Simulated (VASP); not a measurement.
Output of a VASP run:

File OUTCAR:
```
 ion  position               nearest neighbor table
   1  0.000  0.000  0.500-   2 3.20   3 3.20   3 3.20   2 3.20   3 3.20   2 3.20
   2  0.333  0.667  0.605-   1 3.20   1 3.20   1 3.20
   3  0.667  0.333  0.395-   1 3.20   1 3.20   1 3.20
  LATTYP: Found a hexagonal cell.
 ALAT       =     4.4894100000
 C/A-ratio  =     3.9520146300
 Subroutine PRICEL returns:
 Original cell was already a primitive cell.
 Subroutine GETGRP returns: Found 12 space group operations
The static configuration has the point symmetry D_3d.
The dynamic configuration has the point symmetry D_3d.
 Subroutine INISYM returns: Found 12 space group operations
 Subroutine IBZKPT returns following result:
 Found      8 irreducible k-points:

 Following reciprocal coordinates:
            Coordinates               Weight
  0.000000  0.000000  0.000000      1.000000
  0.142857  0.000000  0.000000      6.000000
  0.285714  0.000000  0.000000      6.000000
  0.428571  0.000000  0.000000      6.000000
  0.142857  0.142857  0.000000      6.000000
  0.285714  0.142857  0.000000     12.000000
  0.428571  0.142857  0.000000      6.000000
  0.285714  0.285714  0.000000      6.000000
   k-points           NKPTS =      8   k-points in BZ     NKDIM =      8   number of bands    NBANDS=     18
   number of dos      NEDOS =    301   number of ions     NIONS =      3
   total plane-waves  NPLWV =  78400
   dimension x,y,z NGX =    28 NGY =   28 NGZ =  100
   dimension x,y,z NGXF=    56 NGYF=   56 NGZF=  200
   ions per type =               1   2
   PREC   = accura    normal or accurate (medium, high low for compatibility)
   ISTART =      0    job   : 0-new  1-cont  2-samecut
   ICHARG =      2    charge: 1-file 2-atom 10-const
   ISPIN  =      1    spin polarized calculation?
   LNONCOLLINEAR =      F non collinear calculations
   LSORBIT =      F    spin-orbit coupling
   INIWAV =      1    electr: 0-lowe 1-rand  2-diag
   ENCUT  =  300.0 eV  22.05 Ry    4.70 a.u.   6.34  6.34 25.06*2*pi/ulx,y,z
   NELM   =    100;   NELMIN=  2; NELMDL= -5     # of ELM steps
   EDIFF  = 0.1E-05   stopping-criterion for ELM
   LREAL  =      F    real-space projection
   NLSPLINE    = F    spline interpolate recip. space projectors
   LMAXMIX     =    4 max onsite mixed and CHGCAR
   VOSKOWN=      0    Vosko Wilk Nusair interpolation
   EDIFFG = 0.1E-04   stopping-criterion for IOM
   NSW    =      0    number of steps for IOM
   NBLOCK =      1;   KBLOCK =      1    inner block; outer block
   IBRION =     -1    ionic relax: 0-MD 1-quasi-New 2-CG
   NFREE  =      0    steps in history (QN), initial steepest desc. (CG)
   ISIF   =      2    stress and relaxation
   ISYM   =      2    0-nonsym 1-usesym 2-fastsym
   TEIN   =    0.0    initial temperature
   TEBEG  =    0.0;   TEEND  =   0.0 temperature during run
   SMASS  =  -3.00    Nose mass-parameter (am)
   PSTRESS=    0.0 pullay stress
   NELECT =      28.0000    total number of electrons
   EFERMI =   0.00;   METHOD = LEGACY
   ISMEAR =     1;   SIGMA  =   0.20  broadening in eV -4-tet -1-fermi 0-gaus
   IALGO  =     38    algorithm
   LDIAG  =      T    sub-space diagonalisation (order eigenvalues)
   IMIX   =      4    mixing-type and parameters
     AMIX     =   0.40;   BMIX     =  1.00
     AMIX_MAG =   1.60;   BMIX_MAG =  1.00
     AMIN     =   0.10
   GGA     = CA    functional components
   VOSKOWN =     0    Vosko Wilk Nusair interpolation
   LHFCALC =     F    Hartree Fock is set to
   LHFONE  =     F    Hartree Fock one center treatment
   AEXX    =    0.0000 exact exchange contribution
   IVDW    =     0    specifies the selected vdW correction
   LEPSILON=     F    determine dielectric tensor
   LRPA    =     F    only Hartree local field effects (RPA)
  energy-cutoff  :      300.00
  volume of cell :      309.68
      direct lattice vectors                 reciprocal lattice vectors
     4.489410000  0.000000000  0.000000000     0.222746419  0.128602766  0.000000000
    -2.244706000  3.887943000  0.000000000     0.000000000  0.257205417  0.000000000
     0.000000000  0.000000000 17.742214000     0.000000000  0.000000000  0.056362752
...
```

### OSZICAR
```
       N       E                     dE             d eps       ncg     rms          rms(c)
DAV:   1     0.190077060275E+03    0.19008E+03   -0.86128E+03   336   0.776E+02
DAV:   2     0.859931059037E+01   -0.18148E+03   -0.17881E+03   398   0.264E+02
DAV:   3    -0.947283053950E+01   -0.18072E+02   -0.18017E+02   350   0.880E+01
DAV:   4    -0.100610930922E+02   -0.58826E+00   -0.58731E+00   422   0.221E+01
DAV:   5    -0.100671439064E+02   -0.60508E-02   -0.60497E-02   370   0.162E+00    0.364E+00
DAV:   6    -0.991214552300E+01    0.15500E+00   -0.38235E-01   358   0.442E+00    0.242E+00
DAV:   7    -0.990336350137E+01    0.87820E-02   -0.20184E-01   368   0.237E+00    0.614E-01
DAV:   8    -0.989850193183E+01    0.48616E-02   -0.36796E-02   318   0.151E+00    0.312E-01
DAV:   9    -0.989871990044E+01   -0.21797E-03   -0.25434E-03   312   0.314E-01    0.552E-02
DAV:  10    -0.989873919192E+01   -0.19291E-04   -0.26532E-04   406   0.117E-01    0.355E-02
DAV:  11    -0.989876701717E+01   -0.27825E-04   -0.15678E-05   342   0.320E-02    0.169E-02
DAV:  12    -0.989878120495E+01   -0.14188E-04   -0.24172E-06   268   0.110E-02    0.982E-03
DAV:  13    -0.989878922457E+01   -0.80196E-05   -0.85999E-07   194   0.820E-03    0.233E-03
DAV:  14    -0.989881210270E+01   -0.22878E-04   -0.44198E-07   248   0.440E-03    0.637E-03
DAV:  15    -0.989881564667E+01   -0.35440E-05   -0.15215E-07   198   0.279E-03    0.198E-03
DAV:  16    -0.989882159650E+01   -0.59498E-05   -0.16553E-07   230   0.208E-03    0.616E-04
DAV:  17    -0.989882185747E+01   -0.26097E-06   -0.12560E-08   202   0.821E-04
   1 F= -.98988219E+01 E0= -.99013084E+01  d E =0.745951E-02
```

**OUTCAR**
```
------------------------ aborting loop because EDIFF is reached ----------------------------------------
  FORCE on cell =-STRESS in cart. coord.  units (eV):
  Direction    XX          YY          ZZ          XY          YZ          ZX
  --------------------------------------------------------------------------------------
  Total       -0.5408269     -0.5408269     -0.4467279      0.0000001      0.0000000      0.0000000
  in kB       -2.7980269     -2.7980267     -2.3111956      0.0000007      0.0000000      0.0000000
  external PRESSURE =      -2.6357497 kB  Pullay stress =       0.0000000 kB
  volume of cell :      309.68
      direct lattice vectors                 reciprocal lattice vectors
     4.489410000  0.000000000  0.000000000     0.222746419  0.128602766  0.000000000
    -2.244706000  3.887943000  0.000000000     0.000000000  0.257205417  0.000000000
     0.000000000  0.000000000 17.742214000     0.000000000  0.000000000  0.056362752
  FREE ENERGIE OF THE ION-ELECTRON SYSTEM (eV)
  ---------------------------------------------------
  free  energy   TOTEN  =        -9.8988218575 eV

  energy  without entropy=       -9.9062813706  energy(sigma->0) =       -9.90130836
```
(Selected blocks of OUTCAR.)

**POSCAR**
```
PbI2
1
    4.4894100000     0.0000000000     0.0000000000
   -2.2447060000     3.8879430000     0.0000000000
    0.0000000000     0.0000000000    17.7422140000
Pb I
1 2
Direct
  0.0000000000   0.0000000000   0.5000000000
  0.3333330000   0.6666670000   0.6054610000
  0.6666670000   0.3333330000   0.3945390000
```

Problem. Reconstruct the remaining input files.

Solution. One answer among several that fit: the input of the run itself, LDA (Ceperley-Alder, Perdew-Zunger), plane waves, VASP's LDA PAW potentials (set 64).

INCAR:
```
# general
SYSTEM  = PbI2
PREC    = Accurate
ENCUT   = 300   # plane-wave cut-off (eV)
LREAL   = .FALSE.   # projection in real space or not
LASPH   = .TRUE.

# electronic loop
EDIFF   = 1E-6   # SCF stop (eV)
NELM    = 100
ALGO    = Normal   # blocked Davidson
LMAXMIX = 4

# smearing
ISMEAR  = 1
SIGMA   = 0.2   # width (eV)

# ions
ISIF    = 2

# output
LWAVE   = .FALSE.
LCHARG  = .FALSE.
```

File KPOINTS:
```
K-points
0
gamma
 7 7 1
0 0 0
```

POTCAR, in this order: Pb_d I (LDA.64 set). Program: vasp_std.

At this cut-off the stress carries a Pulay error, which pulls relaxed volumes low. The cell holds a wide vacuum, so values per volume refer to the whole cell.

The cell is a sheet with vacuum, built from a generated structure.
